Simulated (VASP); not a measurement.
# PdS2 (Fm-3m) in VASP: further runs

Runs on PdS2. Level: r2SCAN. Tasks: single point.

All numbers are computed with VASP 6.6.1; they aren't measurements. Logs are shortened: lines on timing, memory, paths and dates and some standing lists are left out, and cuts for length are marked.

### Step 1. The cell of the first run

The structure is cubic, space group Fm-3m (No. 225). Conventional cell: a = 5.956 Å, b = 5.956 Å, c = 5.956 Å, α = 90.00°, β = 90.00°, γ = 90.00°. Pd (site symmetry m-3m) has 8 S at 2.58 Å within 3.4 Å. Within 3.4 Å of S (site symmetry -43m) lie 4 Pd at 2.58 Å and 6 S at 2.98 Å.

### Step 2. Single point, r2SCAN

POSCAR reads:

```
PdS2
1.0
    0.0000000000      2.9779925110      2.9779925110
    2.9779925110      0.0000000000      2.9779925110
    2.9779925110      2.9779925110      0.0000000000
Pd S
1 2
Direct
    0.0000000000      0.0000000000      0.0000000000
    0.2500000000      0.2500000000      0.2500000000
    0.7500000000      0.7500000000      0.7500000000
```

INCAR.step1 reads:

```
SYSTEM = PdS2
PREC = Accurate ; ENCUT = 550
ISMEAR = -1 ; SIGMA = 0.02
LREAL = .FALSE. ; LASPH = .TRUE.
NELM = 120 ; NBANDS = 18
GGA = PE ; ALGO = Normal
EDIFF = 1E-5 ; LWAVE = .TRUE.
LCHARG = .FALSE. ; GGA_COMPAT = .FALSE.
```

INCAR.step2 reads:

```
SYSTEM = PdS2
PREC = Accurate ; ENCUT = 550
EDIFF = 1E-6 ; ISMEAR = -1
SIGMA = 0.02 ; LREAL = .FALSE.
LASPH = .TRUE. ; NELM = 120
ALGO = Normal ; ISIF = 2
LWAVE = .FALSE. ; LCHARG = .FALSE.
METAGGA = R2SCAN ; LMIXTAU = .TRUE.
NBANDS = 18 ; ISTART = 1
GGA_COMPAT = .FALSE.
```

KPOINTS reads:

```
regular mesh
0
G
  8 8 8
  0 0 0
```

Potentials or basis: VASP PAW PBE potentials, release 64 (Pd, S).

The run is started by

```
$ cat potpaw_PBE.64/Pd/POTCAR potpaw_PBE.64/S/POTCAR > POTCAR
$ cp INCAR.step1 INCAR
$ mpirun -np 1 vasp_std > vasp.out
$ cp INCAR.step2 INCAR
$ mpirun -np 1 vasp_std > vasp.out
```

OUTCAR:

```text
SYSTEM = PdS2
   PREC = Accurate
   ENCUT = 550
   EDIFF = 1E-6
   ISMEAR = -1
   LREAL = .FALSE.
   LASPH = .TRUE.
   NELM = 120
   ISIF = 2
   METAGGA = R2SCAN
   ISTART = 1

 ion  position               nearest neighbor table
   1  0.000  0.000  0.000-   3 2.58   3 2.58   3 2.58   2 2.58   3 2.58   2 2.58   2 2.58   2 2.58

   2  0.250  0.250  0.250-   1 2.58   1 2.58   1 2.58   1 2.58
   3  0.750  0.750  0.750-   1 2.58   1 2.58   1 2.58   1 2.58

  LATTYP: Found a face centered cubic cell.
 ALAT       =     5.9559850220

  Lattice vectors:

 A1 = (   0.0000000000,   2.9779925110,   2.9779925110)
 A2 = (   2.9779925110,   0.0000000000,   2.9779925110)
 A3 = (   2.9779925110,   2.9779925110,   0.0000000000)

Analysis of symmetry for initial positions (statically):
=====================================================================
 Subroutine PRICEL returns:
 Original cell was already a primitive cell.

 Routine SETGRP: Setting up the symmetry group for a
 face centered cubic supercell.

 Subroutine GETGRP returns: Found 48 space group operations
 (whereof 48 operations were pure point group operations)
 out of a pool of 48 trial point group operations.

The static configuration has the point symmetry O_h .

Analysis of symmetry for dynamics (positions and initial velocities):
=====================================================================
 Subroutine PRICEL returns:
 Original cell was already a primitive cell.

 Routine SETGRP: Setting up the symmetry group for a
 face centered cubic supercell.

 Subroutine GETGRP returns: Found 48 space group operations
 (whereof 48 operations were pure point group operations)
 out of a pool of 48 trial point group operations.

The dynamic configuration has the point symmetry O_h .

 Subroutine INISYM returns: Found 48 space group operations
 (whereof 48 operations are pure point group operations),
 and found     1 'primitive' translations

----------------------------------------------------------------------------------------

                                     Primitive cell

  volume of cell :      52.8203

  direct lattice vectors                    reciprocal lattice vectors
     0.000000000  2.977992511  2.977992511    -0.167898340  0.167898340  0.167898340
     2.977992511  0.000000000  2.977992511     0.167898340 -0.167898340  0.167898340
     2.977992511  2.977992511  0.000000000     0.167898340  0.167898340 -0.167898340

  length of vectors
     4.211517398  4.211517398  4.211517398     0.290808456  0.290808456  0.290808456

  position of ions in fractional coordinates (direct lattice)
     0.000000000  0.000000000  0.000000000
     0.250000000  0.250000000  0.250000000
     0.750000000  0.750000000  0.750000000

  ion indices of the primitive-cell ions
   primitive index   ion index
                 1           1
                 2           2
                 3           3

----------------------------------------------------------------------------------------

 KPOINTS: regular mesh

Automatic generation of k-mesh.
 Grid dimensions read from file:
 generate k-points for:    8    8    8

 Generating k-lattice:

  Cartesian coordinates                     Fractional coordinates (reciprocal lattice)
    -0.020987293  0.020987293  0.020987293     0.125000000  0.000000000  0.000000000
     0.020987293 -0.020987293  0.020987293     0.000000000  0.125000000  0.000000000
     0.020987293  0.020987293 -0.020987293     0.000000000  0.000000000  0.125000000

  Length of vectors
     0.036351057  0.036351057  0.036351057

  Shift w.r.t. Gamma in fractional coordinates (k-lattice)
     0.000000000  0.000000000  0.000000000

 Subroutine IBZKPT returns following result:
 ===========================================

 Found     29 irreducible k-points:

 Following reciprocal coordinates:
            Coordinates               Weight
  0.000000  0.000000  0.000000      1.000000
  0.125000  0.000000  0.000000      8.000000
  0.250000  0.000000  0.000000      8.000000
  0.375000  0.000000  0.000000      8.000000
  0.500000  0.000000  0.000000      4.000000
  0.125000  0.125000  0.000000      6.000000
[... 16 lines left out ...]
  0.500000  0.250000  0.125000     48.000000
 -0.375000  0.250000  0.125000     24.000000
 [... further k-points ...]
   k-points           NKPTS =     29   k-points in BZ     NKDIM =     29   number of bands    NBANDS=     18
   number of dos      NEDOS =    301   number of ions     NIONS =      3
   total plane-waves  NPLWV =  32768
   dimension x,y,z NGX =    32 NGY =   32 NGZ =   32
   dimension x,y,z NGXF=    64 NGYF=   64 NGZF=   64
   ions per type =               1   2
   NGX,Y,Z   is equivalent  to a cutoff of  12.63, 12.63, 12.63 a.u.
   NGXF,Y,Z  is equivalent  to a cutoff of  25.26, 25.26, 25.26 a.u.
 SYSTEM =  PdS2
   PREC   = accura    normal or accurate (medium, high low for compatibility)
   ISTART =      1    job   : 0-new  1-cont  2-samecut
   ICHARG =      0    charge: 1-file 2-atom 10-const
   ISPIN  =      1    spin polarized calculation?
   LNONCOLLINEAR =      F non collinear calculations
   LSORBIT =      F    spin-orbit coupling
   LASPH  =      T    aspherical Exc in radial PAW
   ENCUT  =  550.0 eV  40.42 Ry    6.36 a.u.   8.05  8.05  8.05*2*pi/ulx,y,z
   NELM   =    120;   NELMIN=  2; NELMDL=  0     # of ELM steps
   EDIFF  = 0.1E-05   stopping-criterion for ELM
   LREAL  =      F    real-space projection
   EDIFFG = 0.1E-04   stopping-criterion for IOM
   NSW    =      0    number of steps for IOM
   IBRION =     -1    ionic relax: 0-MD 1-quasi-New 2-CG
   NFREE  =      0    steps in history (QN), initial steepest desc. (CG)
   ISIF   =      2    stress and relaxation
   ISYM   =      2    0-nonsym 1-usesym 2-fastsym
   POTIM  = 0.5000    time-step for ionic-motion
   TEBEG  =    0.0;   TEEND  =   0.0 temperature during run
   PSTRESS=    0.0 pullay stress
   NELECT =      22.0000    total number of electrons
   NUPDOWN=      -1.0000    fix difference up-down
   EMIN   =  10.00;   EMAX   =-10.00  energy-range for DOS
   EFERMI =   0.00;   METHOD = LEGACY
   ISMEAR =    -1;   SIGMA  =   0.02  broadening in eV -4-tet -1-fermi 0-gaus
   EFERMI_NEDOS =   21; number of points for ismear=-14 and -15
   IALGO  =     38    algorithm
   IMIX   =      4    mixing-type and parameters
     AMIX     =   0.40;   BMIX     =  1.00
     AMIX_MAG =   1.60;   BMIX_MAG =  1.00
  volume/ion in A,a.u.               =      17.61       118.82
  Fermi-wavevector in a.u.,A,eV,Ry     =   1.222594  2.310367 20.337106  1.494735
  Thomas-Fermi vector in A             =   2.357735
   LORBIT       =      0    0 simple, 1 ext, 2 COOP (PROOUT), +10 PAW based schemes
   METAGGA = R2SCAN    functional components
   LHFCALC =     F    Hartree Fock is set to
   AEXX    =    0.0000 exact exchange contribution
   IVDW    =     0    specifies the selected vdW correction
   LEPSILON=     F    determine dielectric tensor
   LRPA    =     F    only Hartree local field effects (RPA)
 non-spin polarized calculation
  energy-cutoff  :      550.00
  volume of cell :       52.82
 maximum number of plane-waves:      1572
   NGX = 17   NGY = 17   NGZ = 17

 number of electron      21.9999998 magnetization

 Free energy of the ion-electron system (eV)
  ---------------------------------------------------
  ext. energy  EPLUGINS =         0.00000000
  ---------------------------------------------------
  free energy    TOTEN  =       -38.20595556 eV

  energy without entropy =      -38.19715337  energy(sigma->0) =      -38.20155447

 E-fermi :   7.2968     XC(G=0): -11.5503

 val. band max:        7.2943041217   @ k =   0.1250   0.1250   0.0000
 cond. band min:       7.3002089169   @ k =  -0.2500   0.1250   0.0000
 fundamental gap:      0.0059047952
 Fermi energy:         7.2967531655

 k-point     1 :       0.0000    0.0000    0.0000
  band No.  band energies     occupation
      1      -9.0109      2.00000
      2      -4.5953      2.00000
      3       0.4955      2.00000
      4       0.4955      2.00000
      5       0.4955      2.00000
      6       3.4864      2.00000
[... 10 lines left out ...]
     17      12.6373      0.00000
     18      15.5881      0.00000

 k-point     2 :       0.1250    0.0000    0.0000
  band No.  band energies     occupation
      1      -8.8690      2.00000
      2      -4.8871      2.00000
      3       0.5897      2.00000
      4       0.5897      2.00000
      5       0.9352      2.00000
      6       3.3906      2.00000
[... 10 lines left out ...]
     17      13.3454      0.00000
     18      15.9276      0.00000

 k-point     3 :       0.2500    0.0000    0.0000
  band No.  band energies     occupation
      1      -8.4639      2.00000
      2      -5.5463      2.00000
      3       0.8367      2.00000
      4       0.8367      2.00000
      5       1.9687      2.00000
      6       3.2268      2.00000
[... 10 lines left out ...]
     17      14.8289      0.00000
     18      16.8952      0.00000

 k-point     4 :       0.3750    0.0000    0.0000
  band No.  band energies     occupation
      1      -7.8577      2.00000
      2      -6.3080      2.00000
      3       1.1122      2.00000
      4       1.1122      2.00000
      5       2.8275      2.00000
      6       3.1230      2.00000
[... 10 lines left out ...]
     17      15.4057      0.00000
     18      18.3479      0.00000

 k-point     5 :       0.5000    0.0000    0.0000
  band No.  band energies     occupation
      1      -7.2658      2.00000
      2      -6.9434      2.00000
      3       1.2319      2.00000
      4       1.2319      2.00000
      5       2.4299      2.00000
      6       3.6337      2.00000
[... 10 lines left out ...]
     17      16.1058      0.00000
     18      18.4847      0.00000

 k-point     6 :       0.1250    0.1250    0.0000
  band No.  band energies     occupation
      1      -8.8231      2.00000
      2      -4.9598      2.00000
      3       0.5691      2.00000
      4       0.5691      2.00000
      5       1.1719      2.00000
      6       3.0935      2.00000
[... 10 lines left out ...]
     17      13.3104      0.00000
     18      15.5397      0.00000

 k-point     7 :       0.2500    0.1250    0.0000
  band No.  band energies     occupation
      1      -8.5105      2.00000
      2      -5.4391      2.00000
      3       0.7268      2.00000
      4       0.7576      2.00000
      5       2.0289      2.00000
      6       2.5845      2.00000
[... 10 lines left out ...]
     17      14.3734      0.00000
     18      15.8719      0.00000

 k-point     8 :       0.3750    0.1250    0.0000
  band No.  band energies     occupation
      1      -7.9819      2.00000
      2      -6.0965      2.00000
      3       0.9962      2.00000
      4       1.0050      2.00000
      5       2.0893      2.00000
      6       3.1248      2.00000
[... 10 lines left out ...]
     17      15.5011      0.00000
     18      16.9352      0.00000
[... 229 lines left out ...]
     17      16.8652      0.00000
     18      17.8934      0.00000

 k-point    20 :      -0.3750    0.3750    0.0000
  band No.  band energies     occupation
      1      -7.0760      2.00000
      2      -6.7113      2.00000
      3      -0.1869      2.00000
      4       1.2074      2.00000
      5       1.7499      2.00000
      6       2.4140      2.00000
[... 10 lines left out ...]
     17      16.9995      0.00000
     18      17.2998      0.00000

 k-point    21 :       0.5000    0.5000    0.0000
  band No.  band energies     occupation
      1      -7.3295      2.00000
      2      -6.3252      2.00000
      3      -0.6033      2.00000
      4       1.5453      2.00000
      5       1.5453      2.00000
      6       2.7499      2.00000
[... 10 lines left out ...]
     17      18.1237      0.00000
     18      18.1280      0.00000

 k-point    22 :       0.3750    0.2500    0.1250
  band No.  band energies     occupation
      1      -8.1431      2.00000
      2      -5.8618      2.00000
      3       0.7069      2.00000
      4       1.0970      2.00000
      5       1.8692      2.00000
      6       2.9491      2.00000
[... 10 lines left out ...]
     17      15.6961      0.00000
     18      16.3924      0.00000

 k-point    23 :       0.5000    0.2500    0.1250
  band No.  band energies     occupation
      1      -7.6094      2.00000
      2      -6.3982      2.00000
      3       0.7070      2.00000
      4       1.2099      2.00000
      5       1.5580      2.00000
      6       2.8311      2.00000
[... 10 lines left out ...]
     17      16.5145      0.00000
     18      17.3205      0.00000

 k-point    24 :      -0.3750    0.2500    0.1250
  band No.  band energies     occupation
      1      -7.0829      2.00000
      2      -6.9117      2.00000
      3       0.7151      2.00000
      4       0.9539      2.00000
      5       1.7347      2.00000
      6       2.7736      2.00000
[... 10 lines left out ...]
     17      16.9564      0.00000
     18      17.6910      0.00000

 [... further k-points ...]

------------------------ aborting loop because EDIFF is reached ----------------------------------------

  FORCE on cell =-STRESS in cart. coord.  units (eV):
  Direction    XX          YY          ZZ          XY          YZ          ZX
  --------------------------------------------------------------------------------------
  -------------------------------------------------------------------------------------
  Total       -0.0523189     -0.0523189     -0.0523189      0.0000000      0.0000000     -0.0000000
  in kB       -1.5869679     -1.5869679     -1.5869679      0.0000000      0.0000000     -0.0000000
  external PRESSURE =      -1.5869679 kB  Pullay stress =       0.0000000 kB

 VOLUME and BASIS-vectors are now :
 -----------------------------------------------------------------------------
  energy-cutoff  :      550.00
  volume of cell :       52.82
      direct lattice vectors                 reciprocal lattice vectors
     0.000000000  2.977992511  2.977992511    -0.167898340  0.167898340  0.167898340
     2.977992511  0.000000000  2.977992511     0.167898340 -0.167898340  0.167898340
     2.977992511  2.977992511  0.000000000     0.167898340  0.167898340 -0.167898340

 POSITION                                       TOTAL-FORCE (eV/Angst)
 -----------------------------------------------------------------------------------
      0.00000      0.00000      0.00000        -0.000000      0.000000      0.000000
      1.48900      1.48900      1.48900         0.000000      0.000000      0.000000
      4.46699      4.46699      4.46699        -0.000000     -0.000000     -0.000000
 -----------------------------------------------------------------------------------
    total drift:                                0.000000     -0.000000      0.000000

  FREE ENERGIE OF THE ION-ELECTRON SYSTEM (eV)
  ---------------------------------------------------
  free  energy   TOTEN  =       -38.2059555648 eV

  energy  without entropy=      -38.1971533695  energy(sigma->0) =      -38.20155447
```

Wall time 79 s (1 thread of Intel Xeon 8481C, shared host); peak memory 0.2 GiB.

What came out:

* Free energy: -38.2060 eV
* Pressure: -0.2 GPa
* Band gap on the k mesh: zero (bands 11 and 12 overlap by 0.47 eV)

Caveat: the structure was generated, so it needn't be the stable form of PdS2; the PAW data sets were made with another functional, which shifts forces and pressure a little.

### Step 3. Single point, r2SCAN

POSCAR is that of step 2.

INCAR.step1 reads:

```
SYSTEM = PdS2
ALGO = Normal
EDIFF = 1E-5
ENCUT = 550
GGA = PE
GGA_COMPAT = .False.
ISMEAR = -1
LASPH = .True.
LCHARG = .False.
LREAL = .False.
LWAVE = .True.
NBANDS = 18
NELM = 120
PREC = Accurate
SIGMA = 0.02
```

INCAR.step2 reads:

```
SYSTEM = PdS2
ALGO = Normal
EDIFF = 1E-6
ENCUT = 550
GGA_COMPAT = .False.
ISIF = 2
ISMEAR = -1
ISTART = 1
LASPH = .True.
LCHARG = .False.
LMIXTAU = .True.
LREAL = .False.
LWAVE = .False.
METAGGA = R2SCAN
NBANDS = 18
NELM = 120
PREC = Accurate
SIGMA = 0.02
```

KPOINTS reads:

```
k-points
0
Gamma
  6 6 6
  0 0 0
```

Potentials or basis: VASP PAW PBE potentials, release 64 (Pd, S).

The run is started by

```
$ cat potpaw_PBE.64/Pd/POTCAR potpaw_PBE.64/S/POTCAR > POTCAR
$ cp INCAR.step1 INCAR
$ mpirun -np 1 vasp_std > vasp.out
$ cp INCAR.step2 INCAR
$ mpirun -np 1 vasp_std > vasp.out
```

It took 40 s on 1 thread of Intel Xeon 8481C, shared host; peak memory 0.19 GiB.

It converged, with:

```
Free energy            : -38.1943 eV
Pressure               : -0.1 GPa
Band gap on the k mesh : zero (bands 11 and 12 overlap by 0.49 eV)
```

Levels at points of the mesh, in eV from the Fermi level:
```
           k point  band 9  band 10  band 11  band 12  band 13  band 14
(0.00, 0.00, 0.00)   -1.17    -1.17    -0.03    -0.03    -0.03     4.56
(0.50, 0.00, 0.00)   -3.62    -3.49    -2.16     0.09     0.09     7.09
(0.50, 0.50, 0.00)   -3.39    -2.50     0.44     1.21     1.21     3.31
```

Caveat: the structure was generated, so it needn't be the stable form of PdS2; the PAW data sets were made with another functional, which shifts forces and pressure a little.
